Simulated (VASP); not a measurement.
All values below come from vdW-DF-cx, VASP's PBE PAW potentials (set 64) (plane waves; VASP).

VASP input:

File KPOINTS:
```
kpoints
0
gamma
7 7 7
0 0 0
```

**POSCAR**
```
HgSe
1
    0.0000000000     3.0400000000     3.0400000000
    3.0400000000     0.0000000000     3.0400000000
    3.0400000000     3.0400000000     0.0000000000
Hg Se
1 1
Direct
  0.0000000000   0.0000000000   0.0000000000
  0.2500000000   0.2500000000   0.2500000000
```

**INCAR**
```
SYSTEM = HgSe
PREC = Accurate
ENCUT = 520
EDIFF = 1E-6
NELM = 100
ALGO = Normal
LREAL = .FALSE.
LASPH = .TRUE.
ISMEAR = 0
SIGMA = 0.05
GGA = CX
LUSE_VDW = .TRUE.
AGGAC = 0.0
LMAXMIX = 6
LWAVE = .FALSE.
LCHARG = .FALSE.
IBRION = 2
ISIF = 3
NSW = 60
EDIFFG = -0.01
```

POTCAR, in this order: Hg Se (PBE.64 set). Program: vasp_std.

The resulting files:

OSZICAR:
```
       N       E                     dE             d eps       ncg     rms          rms(c)
DAV:   1     0.113476303993E+03    0.11348E+03   -0.88359E+03   528   0.125E+03
DAV:   2     0.450502523413E+01   -0.10897E+03   -0.10359E+03   565   0.276E+02
DAV:   3    -0.100123851620E+00   -0.46051E+01   -0.45794E+01   615   0.579E+01
DAV:   4    -0.126343044112E+00   -0.26219E-01   -0.26214E-01   550   0.438E+00
DAV:   5    -0.126490454907E+00   -0.14741E-03   -0.14741E-03   610   0.314E-01    0.825E+00
DAV:   6     0.169408044535E+00    0.29590E+00   -0.63424E-01   718   0.125E+01    0.632E+00
DAV:   7     0.179982096171E+00    0.10574E-01   -0.13569E-01   555   0.312E+00    0.277E+00
DAV:   8     0.181325221369E+00    0.13431E-02   -0.17874E-02   555   0.197E+00    0.222E-01
DAV:   9     0.181545380755E+00    0.22016E-03   -0.22459E-03   590   0.769E-01    0.840E-02
DAV:  10     0.181545910875E+00    0.53012E-06   -0.17913E-04   545   0.193E-01    0.304E-02
DAV:  11     0.181531205718E+00   -0.14705E-04   -0.66576E-05   525   0.103E-01    0.240E-02
DAV:  12     0.181534102383E+00    0.28967E-05   -0.14946E-05   575   0.616E-02    0.600E-03
DAV:  13     0.181534033117E+00   -0.69265E-07   -0.10501E-06   290   0.775E-03
   1 F= 0.18153403E+00 E0= 0.18164647E+00  d E =0.181534E+00
       N       E                     dE             d eps       ncg     rms          rms(c)
DAV:   1    -0.486763447401E+00   -0.66830E+00   -0.13958E+01   540   0.486E+01    0.743E+00
DAV:   2     0.837563989464E-01    0.57052E+00   -0.13238E+00   540   0.171E+01    0.267E+00
DAV:   3     0.152479480892E+00    0.68723E-01   -0.16213E-01   560   0.443E+00    0.260E+00
DAV:   4     0.163272655298E+00    0.10793E-01   -0.17007E-02   550   0.990E-01    0.531E-01
DAV:   5     0.164074705800E+00    0.80205E-03   -0.25392E-03   590   0.702E-01    0.884E-02
DAV:   6     0.164016918752E+00   -0.57787E-04   -0.38901E-04   560   0.185E-01    0.317E-02
DAV:   7     0.163990622358E+00   -0.26296E-04   -0.26151E-05   590   0.418E-02    0.144E-02
DAV:   8     0.163987146515E+00   -0.34758E-05   -0.30799E-06   575   0.121E-02    0.263E-03
DAV:   9     0.163986584758E+00   -0.56176E-06   -0.51832E-07   408   0.641E-03
   2 F= 0.16398658E+00 E0= 0.16409902E+00  d E =-.175474E-01
       N       E                     dE             d eps       ncg     rms          rms(c)
DAV:   1     0.105166378806E+00   -0.58821E-01   -0.11495E+00   540   0.135E+01    0.168E+00
DAV:   2     0.155393906819E+00    0.50228E-01   -0.12436E-01   545   0.554E+00    0.575E-01
DAV:   3     0.160475187394E+00    0.50813E-02   -0.16422E-02   540   0.132E+00    0.572E-01
DAV:   4     0.160906736293E+00    0.43155E-03   -0.13799E-03   555   0.394E-01    0.483E-02
DAV:   5     0.160956854710E+00    0.50118E-04   -0.47344E-04   550   0.333E-01    0.628E-02
DAV:   6     0.160957098797E+00    0.24409E-06   -0.67460E-05   550   0.116E-01    0.994E-03
DAV:   7     0.160956557653E+00   -0.54114E-06   -0.73009E-07   425   0.780E-03
   3 F= 0.16095656E+00 E0= 0.16106899E+00  d E =-.205775E-01
```

**OUTCAR**
```
------------------------ aborting loop because EDIFF is reached ----------------------------------------
  FORCE on cell =-STRESS in cart. coord.  units (eV):
  Direction    XX          YY          ZZ          XY          YZ          ZX
  --------------------------------------------------------------------------------------
  Total        0.0001305      0.0001305      0.0001305     -0.0000000      0.0000000      0.0000000
  in kB        0.0035532      0.0035532      0.0035532     -0.0000000      0.0000000      0.0000000
  external PRESSURE =       0.0035532 kB  Pullay stress =       0.0000000 kB
  volume of cell :       58.86
      direct lattice vectors                 reciprocal lattice vectors
    -0.000000000  3.087422590  3.087422590    -0.161947380  0.161947380  0.161947380
     3.087422590  0.000000000  3.087422590     0.161947380 -0.161947380  0.161947380
     3.087422590  3.087422590  0.000000000     0.161947380  0.161947380 -0.161947380
  FREE ENERGIE OF THE ION-ELECTRON SYSTEM (eV)
  ---------------------------------------------------
  free  energy   TOTEN  =         0.1609565577 eV

  energy  without entropy=        0.1611814299  energy(sigma->0) =        0.16106899

 reached required accuracy - stopping structural energy minimisation
```
(Selected blocks of OUTCAR.)

**CONTCAR**
```
HgSe
   1.00000000000000
    -0.0000000000000000    3.0874225897823933    3.0874225897823933
     3.0874225897823933    0.0000000000000000    3.0874225897823933
     3.0874225897823933    3.0874225897823933    0.0000000000000000
  Hg              Se
     1     1
Direct
     0.0000000000000000    0.0000000000000000    0.0000000000000000
     0.2500000000000000    0.2500000000000000    0.2500000000000000
```

Energy and stress use the plane-wave basis of the starting cell.

The compound is HgSe in the zinc blende structure. This run relaxes it. Symmetry was kept, so distortions that lower it aren't found.
